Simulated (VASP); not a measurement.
# Pb(100)-c(2x2)-N, bridge site in VASP

Aim: model Pb(100)-c(2x2)-N, bridge site by a slab and find how far its highest filled level lies below the vacuum.

Calculated with VASP 6.6.1; PBE, spin-polarised, with small moments to start from; plane waves and PAW (Pb, N).

This is a report of a sequence of runs, with most program output left out.

**1. The structure**

The cell holds 9 atoms: 8 Pb and 1 N. Cell: a = 4.950 Å, b = 4.950 Å, c = 25.779 Å, α = 90.0°, β = 90.0°, γ = 90.0°. Vacuum lies along c.

**2. Relaxing the slab**

All atoms relax at the fixed cell.

The input, INCAR:

```
SYSTEM = Pb8N
PREC = Normal
ENCUT = 400
EDIFF = 1E-05
NELM = 120
ISMEAR = -1
SIGMA = 0.1
LREAL = .FALSE.
ALGO = Fast
GGA = PE
NBANDS = 36
ISPIN = 2
MAGMOM = 0.6 0.6 0.6 0.6 0.6 0.6 0.6 0.6 0.6
LORBIT = 11
LWAVE = .FALSE.
LCHARG = .FALSE.
KPAR = 4
IBRION = 2
NSW = 40
ISIF = 2
EDIFFG = -0.03
POTIM = 0.4
MAXMIX = 40
IDIPOL = 3
LDIPOL = .TRUE.
DIPOL = 0.5 0.5 0.496
```

The input, POSCAR:

```
Pb8N
1.0
    4.9500000000      0.0000000000      0.0000000000
    0.0000000000      4.9500000000      0.0000000000
    0.0000000000      0.0000000000     25.7794162949
Pb N
8 1
Direct
    0.0000000000      0.5000000000      0.3297204212
    0.5000000000      0.0000000000      0.3297204212
    0.0000000000      0.0000000000      0.4257272498
    0.5000000000      0.5000000000      0.4257272498
    0.0000000000      0.5000000000      0.5217340783
    0.5000000000      0.0000000000      0.5217340783
    0.0000000000      0.0000000000      0.6177409068
    0.5000000000      0.5000000000      0.6177409068
    0.2500000000      0.7500000000      0.6702795788
```

The input, KPOINTS:

```
Automatic mesh
0
Gamma
6 6 1
0 0 0
```

The projector-augmented-wave data sets are Pb and N (PBE family, release 64).

Launch:

```console
> mpirun -np 4 vasp_std
```

Run time: 17 min. Hardware: 4 MPI ranks of AMD EPYC 7R43, shared host; peak memory 2 GiB; 68 min of CPU time.

The data set Pb keeps the semicore shell frozen, which is cheaper and a little less accurate. The run keeps the 4 symmetry operations of its start, so it cannot find a distortion of lower symmetry.

The steps of the relaxation:

| step | energy less that of the first step (eV) | largest force (eV/Å) |
| --- | --- | --- |
| 1 | 0.0000 | 0.8941 |
| 2 | -0.0675 | 0.4382 |
| 3 | -0.0793 | 0.3863 |
| 4 | -0.0988 | 0.3173 |
| 5 | -0.1370 | 0.1440 |
| 6 | -0.1245 | 0.4320 |
| 7 | -0.1461 | 0.1764 |
| 8 | -0.1540 | 0.1805 |
| 9 | -0.1559 | 0.3381 |
| 10 | -0.1606 | 0.3073 |
| 11 | -0.1709 | 0.2221 |
| 12 | -0.1756 | 0.1330 |
| 13 | -0.1765 | 0.0948 |
| 14 | -0.1793 | 0.0802 |
| 15 | -0.1853 | 0.0527 |
| 16 | -0.1854 | 0.0508 |
| 17 | -0.1874 | 0.0232 |

The atoms that moved most (Å):

| atom | dx | dy | dz | length |
| --- | --- | --- | --- | --- |
| Pb7 | -0.009 | 0.009 | 0.264 | 0.264 |
| Pb8 | 0.009 | -0.009 | 0.264 | 0.264 |
| Pb1 | 0.032 | 0.032 | -0.152 | 0.158 |
| Pb2 | -0.032 | -0.032 | -0.152 | 0.158 |
| Pb3 | 0.006 | -0.006 | -0.137 | 0.137 |
| Pb4 | -0.006 | 0.006 | -0.137 | 0.137 |
| N9 | 0.000 | 0.000 | 0.133 | 0.133 |
| Pb5 | 0.035 | 0.035 | -0.041 | 0.065 |

Final coordinates:

```xyz
9
Lattice="4.9500 0.0000 0.0000 0.0000 4.9500 0.0000 0.0000 0.0000 25.7794" Properties=species:S:1:pos:R:3
Pb    0.0322    2.5072    8.3483
Pb    2.4428   -0.0322    8.3483
Pb    0.0058   -0.0058   10.8378
Pb    2.4692    2.4808   10.8378
Pb    0.0354    2.5104   13.4085
Pb    2.4396   -0.0354   13.4085
Pb   -0.0091    0.0091   16.1891
Pb    2.4841    2.4659   16.1891
N     1.2375    3.7125   17.4120
```

This step gave:

| Property | Result |
| --- | --- |
| electronic cycles | 209 |
| electrons | 37 |
| free energy (TOTEN) | -33.18 eV |
| energy at zero smearing | -33.10 eV |
| Fermi energy | -0.9023 eV |
| moment of the cell, from the last line of the log | 0 μB |
| metallic | yes |
| dipole moment | 0, 0, 0.2418 e·Å |

The spin moment in the PAW sphere vanishes on all atoms.

The run ended after 17 ionic steps, 0.187 eV below its first step, once the forces on the free atoms met EDIFFG = -0.03.

VASP counts the dipole in electrons times Å, so a positive number points the physical dipole along −c.

**3. Vacuum level and density of states**

A static run writes the electrostatic potential without exchange and correlation (LVHAR), which is flat in the vacuum and gives the level to count from. The dipole correction cancels the field that unlike faces would set up across the vacuum.

The input, INCAR:

```
SYSTEM = Pb8N
PREC = Normal
ENCUT = 400
EDIFF = 1E-06
NELM = 120
ISMEAR = -1
SIGMA = 0.1
LREAL = .FALSE.
ALGO = Fast
GGA = PE
NBANDS = 49
ISPIN = 2
MAGMOM = 0.6 0.6 0.6 0.6 0.6 0.6 0.6 0.6 0.6
LORBIT = 11
LWAVE = .TRUE.
LCHARG = .TRUE.
IDIPOL = 3
LDIPOL = .TRUE.
DIPOL = 0.5 0.5 0.496
LVHAR = .TRUE.
LVACPOTAV = .TRUE.
LELF = .TRUE.
NEDOS = 1500
```

The input, POSCAR:

```
Pb8N
1.0
    4.9500000000      0.0000000000      0.0000000000
    0.0000000000      4.9500000000      0.0000000000
    0.0000000000      0.0000000000     25.7794162949
Pb N
8 1
Direct
    0.0065081618      0.5065081618      0.3238373530
    0.4934918382      0.9934918382      0.3238373530
    0.0011645819      0.9988354181      0.4204034368
    0.4988354181      0.5011645819      0.4204034368
    0.0071565349      0.5071565349      0.5201258772
    0.4928434651      0.9928434651      0.5201258772
    0.9981642175      0.0018357825      0.6279846001
    0.5018357825      0.4981642175      0.6279846001
    0.2500000000      0.7500000000      0.6754223568
```

KPOINTS is that of step 2.

The input, KPOINTS_OPT:

```
Line mode
14
Line-mode
Reciprocal
  0.50000000   0.50000000   0.00000000 M
  0.00000000   0.00000000   0.00000000 GAMMA

  0.00000000   0.00000000   0.00000000 GAMMA
  0.00000000   0.50000000   0.00000000 X

  0.00000000   0.50000000   0.00000000 X
  0.50000000   0.50000000   0.00000000 M
```

Launch:

```console
> mpirun -np 4 vasp_std
```

The job ended after 7 min (4 MPI ranks; peak memory 1.3 GiB; 28 min of CPU time).

With spin, VASP writes an ELF for each channel.

This step gave:

```
electronic cycles                          : 36
Fermi energy                               : -0.9004 eV
DOS at the Fermi level                     : 4.763 states/eV/cell
dipole moment                              : 0, 0, 0.2416 e·Å
vacuum levels                              : 4.704, 2.915 eV
work functions of the upper and lower face : 5.604, 3.815 eV
```

Spin up. The electronic bands at the labelled points (eV, zero at the Fermi level; # counts the bands kept):

| point | #15 | #16 | #17 | #18 | #19 | #20 | #21 | #22 |
| --- | --- | --- | --- | --- | --- | --- | --- | --- |
| M | -2.19 | -1.88 | -0.83 | 0.06 | 0.38 | 1.32 | 1.45 | 2.10 |
| 0.54 of the way | -1.19 | -0.81 | -0.15 | 0.61 | 0.85 | 1.17 | 1.31 | 1.40 |
| Γ | -1.01 | -0.88 | -0.32 | -0.20 | 0.74 | 0.98 | 1.02 | 1.07 |
| 0.54 of the way | -1.03 | -0.56 | -0.40 | -0.11 | 0.33 | 0.99 | 1.08 | 1.26 |
| X | -0.81 | -0.75 | -0.61 | 0.08 | 0.11 | 0.42 | 0.91 | 0.93 |
| 0.46 of the way | -1.37 | -0.57 | -0.39 | -0.36 | 0.24 | 0.92 | 1.53 | 1.84 |
| M | -2.19 | -1.88 | -0.83 | 0.06 | 0.38 | 1.32 | 1.45 | 2.10 |

Of the projections kept (Pb, N), the largest for each band there; the rest of the weight can lie on other orbitals:

| point | #15 | #16 | #17 | #18 | #19 | #20 | #21 | #22 |
| --- | --- | --- | --- | --- | --- | --- | --- | --- |
| M | Pb 0.76 | Pb 0.94 | Pb 0.71 | Pb 0.59 | Pb 0.75 | Pb 0.93 | Pb 0.79 | Pb 0.89 |
| Γ | Pb 0.90 | N 0.83 | Pb 1.00 | Pb 0.88 | Pb 0.97 | Pb 0.99 | Pb 0.99 | Pb 1.00 |
| X | Pb 0.96 | Pb 0.87 | Pb 0.98 | Pb 0.98 | Pb 0.95 | Pb 0.98 | Pb 0.92 | Pb 0.99 |
| M | Pb 0.76 | Pb 0.94 | Pb 0.71 | Pb 0.59 | Pb 0.75 | Pb 0.93 | Pb 0.79 | Pb 0.89 |

The density of states has structure finer than the step of the table below, so its rows give means over 0.5 eV, whole bins alone (the curve runs from -12.0 to 7.95 eV). Peaks (eV: height): total -2.15: 7.88, -0.26: 6.10, 3.30: 7.40, 5.55: 8.60; Pb s -8.33: 4.71, -7.39: 4.80; Pb p -2.15: 4.19, 3.23: 4.06, 4.10: 3.80, 5.33: 3.01; N s -8.33: 0.066, -6.37: 0.219, -2.15: 0.033, 4.68: 0.0392.

Means over bins of 0.073 eV. Density of states against energy, zero at the Fermi level; means over each step; values in states/eV/cell:

| energy (eV) | total | Pb s | Pb p | Pb d | N s | N p |
| --- | --- | --- | --- | --- | --- | --- |
| -11.5 | 0.0643 | 0.0498 | 9.6e-4 | 0 | 2.4e-4 | 0 |
| -11.0 | 0.758 | 0.585 | 0.0192 | 0 | 0.00294 | 0 |
| -10.5 | 1.14 | 0.866 | 0.0474 | 4.6e-4 | 0.00355 | 0 |
| -10.0 | 1.44 | 1.08 | 0.0756 | 0.00274 | 0.0128 | 2.4e-4 |
| -9.5 | 2.56 | 1.92 | 0.150 | 0.00819 | 0.0205 | 0.00257 |
| -9.0 | 2.31 | 1.76 | 0.126 | 0.0101 | 0.0129 | 0.0102 |
| -8.5 | 4.78 | 3.70 | 0.242 | 0.0281 | 0.0440 | 0.0480 |
| -8.0 | 5.07 | 4.08 | 0.192 | 0.0357 | 0.0309 | 0.0536 |
| -7.5 | 5.61 | 4.66 | 0.173 | 0.0376 | 0.0341 | 0.0502 |
| -7.0 | 4.46 | 3.66 | 0.148 | 0.0293 | 0.0937 | 0.0337 |
| -6.5 | 3.16 | 2.41 | 0.114 | 0.0265 | 0.193 | 0.0443 |
| -6.0 | 0.586 | 0.414 | 0.0233 | 0.00540 | 0.0533 | 0.0109 |
| -5.5 | 0.00673 | 0.00461 | 1.3e-4 | 0 | 6.8e-4 | 1.1e-4 |
| -5.0 | 0 | 0 | 0 | 0 | 0 | 0 |
| -4.5 | 2.4e-4 | 0 | 1.7e-5 | 0 | 0 | 0 |
| -4.0 | 0.0380 | 3.2e-4 | 0.0226 | 0 | 6.0e-7 | 0.00112 |
| -3.5 | 1.12 | 0.0176 | 0.660 | 0.00920 | 0.00158 | 0.0394 |
| -3.0 | 3.04 | 0.0691 | 1.73 | 0.0404 | 0.00647 | 0.196 |
| -2.5 | 6.14 | 0.170 | 3.33 | 0.113 | 0.0156 | 0.522 |
| -2.0 | 7.37 | 0.329 | 3.94 | 0.144 | 0.0252 | 0.569 |
| -1.5 | 5.82 | 0.290 | 2.84 | 0.159 | 0.00902 | 0.651 |
| -1.0 | 6.44 | 0.349 | 2.77 | 0.221 | 0.00996 | 1.09 |
| -0.5 | 5.22 | 0.272 | 2.45 | 0.185 | 0.0111 | 0.618 |
| 0.0 | 4.96 | 0.247 | 2.40 | 0.195 | 0.00673 | 0.476 |
| 0.5 | 5.09 | 0.192 | 2.74 | 0.267 | 0.00277 | 0.251 |
| 1.0 | 6.04 | 0.209 | 3.21 | 0.331 | 0.00411 | 0.291 |
| 1.5 | 5.67 | 0.193 | 3.03 | 0.304 | 0.00754 | 0.254 |
| 2.0 | 6.49 | 0.202 | 3.61 | 0.400 | 0.00923 | 0.169 |
| 2.5 | 6.38 | 0.183 | 3.54 | 0.427 | 0.0134 | 0.164 |
| 3.0 | 6.64 | 0.158 | 3.75 | 0.448 | 0.00954 | 0.121 |
| 3.5 | 6.50 | 0.157 | 3.43 | 0.430 | 0.0210 | 0.129 |
| 4.0 | 6.71 | 0.117 | 3.49 | 0.472 | 0.0264 | 0.102 |
| 4.5 | 5.81 | 0.114 | 2.63 | 0.411 | 0.0331 | 0.114 |
| 5.0 | 6.43 | 0.103 | 2.39 | 0.492 | 0.0318 | 0.116 |
| 5.5 | 8.31 | 0.122 | 2.73 | 0.676 | 0.0273 | 0.107 |
| 6.0 | 7.14 | 0.117 | 1.91 | 0.704 | 0.00924 | 0.142 |
| 6.5 | 8.76 | 0.161 | 1.49 | 1.19 | 0.00802 | 0.152 |
| 7.0 | 9.47 | 0.188 | 0.954 | 1.67 | 0.0103 | 0.160 |
| 7.5 | 10.3 | 0.177 | 0.889 | 2.05 | 0.0113 | 0.134 |

The planar average of the electrostatic potential oscillates, so the rows of the table below give means over windows of 2.66 Å about each position, cut where the curve ends. Its maxima inside the range that stand out by 2 % of the span (Å: eV): 9.6: -0.0862, 12.2: 0.408, 14.8: 1.39, 25.2: 5.61. Its minima: 8.4: -8.66, 10.8: -8.72, 13.4: -8.64, 16.2: -8.44.

Zero at the Fermi level. Planar average of the electrostatic potential against height; means over each step:

height (Å), planar average of the electrostatic potential (eV) and a bar from the least value:
```
     1.33       3.83 #########################
     3.99       3.82 #########################
     6.65       1.31 ##################
     9.31      -5.09 
    11.97      -4.75 #
    14.63      -3.77 ####
    17.29      -1.55 ##########
    19.95       5.58 ##############################
    22.61       5.61 ##############################
    25.27       5.47 ##############################
```

Density of states in the PAW spheres, an atom over height of the layer and energy from the Fermi level.

Ten even steps from '0' (0.00 states/eV) to '9' (1.09 states/eV), each cell a mean:
```
42322
41424
42425
33338
33349
44335
55345
35455
13333
12211
00000
00000
00000
00000
00000
00000
00000
00141
22262
45431
67530
64530
```
Columns: height of the layer (Å) from 8.3 to 17.4 (not evenly spaced); rows upwards: energy from the Fermi level (eV) from -7.9 to 0.5.

Spin down. The electronic bands at the labelled points (eV, zero at the Fermi level; # counts the bands kept):

| point | #15 | #16 | #17 | #18 | #19 | #20 | #21 | #22 |
| --- | --- | --- | --- | --- | --- | --- | --- | --- |
| M | -2.19 | -1.88 | -0.83 | 0.06 | 0.38 | 1.32 | 1.45 | 2.10 |
| 0.54 of the way | -1.19 | -0.81 | -0.15 | 0.61 | 0.85 | 1.17 | 1.31 | 1.40 |
| Γ | -1.01 | -0.88 | -0.32 | -0.20 | 0.74 | 0.98 | 1.02 | 1.07 |
| 0.54 of the way | -1.03 | -0.56 | -0.40 | -0.11 | 0.33 | 0.99 | 1.08 | 1.26 |
| X | -0.81 | -0.75 | -0.61 | 0.08 | 0.11 | 0.42 | 0.91 | 0.93 |
| 0.46 of the way | -1.37 | -0.57 | -0.39 | -0.36 | 0.24 | 0.92 | 1.53 | 1.84 |
| M | -2.19 | -1.88 | -0.83 | 0.06 | 0.38 | 1.32 | 1.45 | 2.10 |

Of the projections kept (Pb, N), the largest for each band there; the rest of the weight can lie on other orbitals:

| point | #15 | #16 | #17 | #18 | #19 | #20 | #21 | #22 |
| --- | --- | --- | --- | --- | --- | --- | --- | --- |
| M | Pb 0.76 | Pb 0.94 | Pb 0.71 | Pb 0.59 | Pb 0.75 | Pb 0.93 | Pb 0.79 | Pb 0.89 |
| Γ | Pb 0.90 | N 0.83 | Pb 1.00 | Pb 0.88 | Pb 0.97 | Pb 0.99 | Pb 0.99 | Pb 1.00 |
| X | Pb 0.96 | Pb 0.87 | Pb 0.98 | Pb 0.98 | Pb 0.95 | Pb 0.98 | Pb 0.92 | Pb 0.99 |
| M | Pb 0.76 | Pb 0.94 | Pb 0.71 | Pb 0.59 | Pb 0.75 | Pb 0.93 | Pb 0.79 | Pb 0.89 |

Valence density in the ca plane at fractional y = 0.002, with atoms of Pb within 0.2 Å of it. It is the smooth field of the valence electrons, not physical close to the nuclei.

Values in e/Å³, 7 rows by 16 columns, each cell a mean:
```
0.09 0.20 0.19 0.13 0.05 0.06 0.20 0.19 0.16 0.02 0.00 0.00 0.00 0.00 0.00 0.00
0.12 0.15 0.17 0.11 0.14 0.10 0.12 0.18 0.08 0.01 0.00 0.00 0.00 0.00 0.00 0.00
0.18 0.08 0.07 0.14 0.20 0.19 0.07 0.05 0.03 0.01 0.00 0.00 0.00 0.00 0.00 0.00
0.18 0.08 0.05 0.16 0.13 0.19 0.07 0.04 0.03 0.01 0.00 0.00 0.00 0.00 0.00 0.00
0.18 0.09 0.09 0.14 0.21 0.18 0.07 0.08 0.10 0.04 0.00 0.00 0.00 0.00 0.00 0.00
0.11 0.18 0.20 0.12 0.11 0.09 0.13 0.18 0.18 0.05 0.00 0.00 0.00 0.00 0.00 0.00
0.10 0.19 0.16 0.14 0.05 0.06 0.18 0.12 0.17 0.03 0.00 0.00 0.00 0.00 0.00 0.00
```
Columns run along c (16.0 Å, from fractional 0.34 to 0.96 of the cell), rows up along a (5.0 Å). Atoms in or near the plane, at fractional coordinates: Pb at (0.42, 0.00), Pb at (0.52, 0.49), Pb at (0.63, 0.00).

Electrostatic potential energy in the ca plane at fractional y = 0.002, with atoms of Pb within 0.2 Å of it. With pseudopotentials it is smooth inside the atoms' cores, unlike the true potential.

Ten even steps from '0' (-33 eV) to '9' (5 eV), each cell a mean:
```
98620000378999998520001489999999999999999999
98742112588999998741113689999999999999999999
88875446888888888875446899999999999999999999
57888888887644688888888999999999999999999999
25889999885211258899999999999999999999999999
03689999873000037899999999999999999999999999
02689999862000026899999999999999999999999999
13789999873100137899999999999999999999999999
36888888886322368888899999999999999999999999
78887667888766788887678999999999999999999999
88863224688888898853225799999999999999999999
98731001478999998620002589999999999999999999
98620000378999998510001489999999999999999999
```
Columns run along c (16.0 Å, from fractional 0.34 to 0.96 of the cell; values clipped at the 3rd and 97th percentile), rows up along a (5.0 Å). Atoms in or near the plane, at fractional coordinates: Pb at (0.42, 0.00), Pb at (0.52, 0.49), Pb at (0.63, 0.00).

ELF of up spins in the ca plane at fractional y = 0.002, with atoms of Pb within 0.2 Å of it. It is the smooth field of the valence electrons, not physical close to the nuclei.

Ten even steps from '0' (0.00) to '9' (0.95), each cell a mean:
```
13699999962111114899999852000000000000000000
22589999842122113799999862000000000000000000
43357887533455422479998741000000000000000000
75334543235788752235665310000000000000000000
97432222258999985211211000000000000000000000
98632111369999996210000000000000000000000000
98632111369999997310000111000000000000000000
98532111258999986211112232210000000000000000
86433332246899874212223443210000000000000000
54346765434577643245544443210000000000000000
33478998632233322478875433210000000000000000
23589999852111123699998532100000000000000000
13699999963111124899999741000000000000000000
```
Columns run along c (16.0 Å, from fractional 0.34 to 0.96 of the cell), rows up along a (5.0 Å). Atoms in or near the plane, at fractional coordinates: Pb at (0.42, 0.00), Pb at (0.52, 0.49), Pb at (0.63, 0.00).

The map of layer states is cut here 0.5 eV above the Fermi level, so it leaves out the states above that.

The vacuum level lies 5.60 eV above the Fermi level at the upper face; the two faces differ by 1.79 eV, the step that the slab's dipole of 0.242 e·Å makes.

VASP counts the dipole in electrons times Å, so a positive number points the physical dipole along −c.

The program found no field-free point at its default tolerance, but its printed level agrees with the flat part of the planar average.

On this mesh the fine structure of the density of states is sampling noise, and high empty states may be cut by the number of bands.

**4. Tunnelling image, filled states within 1 eV**

A partial density over this window, at constant height above the top atom, is the Tersoff-Hamann picture of a tunnelling image.

The input, INCAR:

```
SYSTEM = Pb8N
PREC = Normal
ENCUT = 400
EDIFF = 1E-05
NELM = 120
ISMEAR = -1
SIGMA = 0.1
LREAL = .FALSE.
ALGO = Fast
GGA = PE
NBANDS = 52
ISPIN = 2
MAGMOM = 0.6 0.6 0.6 0.6 0.6 0.6 0.6 0.6 0.6
LWAVE = .FALSE.
LCHARG = .FALSE.
ISTART = 1
LPARD = .TRUE.
NBMOD = -3
EINT = -1 0
LSEPB = .FALSE.
LSEPK = .FALSE.
```

POSCAR is that of step 3.

KPOINTS is that of step 3.

The run starts from files that an earlier step left in the folder.

Launch:

```console
> mpirun -np 4 vasp_std
```

The job ended after 6 s (4 MPI ranks).

Local density of states in the window along a and b. Constant height, 2.5 Å above the top atom.

Ten even steps from '0' (0.06 × 1e-4 e/Å³) to '9' (2.46 × 1e-4 e/Å³), each cell a mean:
```
344556666665544321111000011122
445677888877654432111100111123
456789999998765432211111111233
567899877999876543211111111234
568997412599976543211111111234
678997200489976543211111112234
568998645799876543211111111234
567899999998765432211111111234
456788999987665432111111111223
445667777766554322111000111123
334555666555433221111000011112
223344444443322111110000001111
112223333322221111100000000111
111111222211111110000000000011
111111111111111100000000000000
001111111111100000000000000000
000111111111100000000000000000
011111111111111000000000000000
111111111111111100000000000001
111122222222111111000000000011
122233333333222111100000001111
233444555544432211110000011111
```
Columns: along a (fractional) from 0 to 0.979; rows upwards: along b (fractional) from 0 to 0.979.

(Continued in part 2 of 2.)

[Lines on the potential files, build, host, timing and source positions are cut from VASP's logs without a mark.]

[Logs are printed without paths, hosts, clocks, repeated set-up lines and the standing remarks that a program may print on its own settings, such as how far it seeks lower states.]

[Hosts, paths, dates, database ids (printed as entryN), source tags and the programs' standing remarks are cut or masked in the printed files.]

[Runs that stopped without an error message from VASP are left out.]

[In band tables of VASP the shares of atoms and orbitals are scaled to a sum of 1 inside the atoms' spheres.]
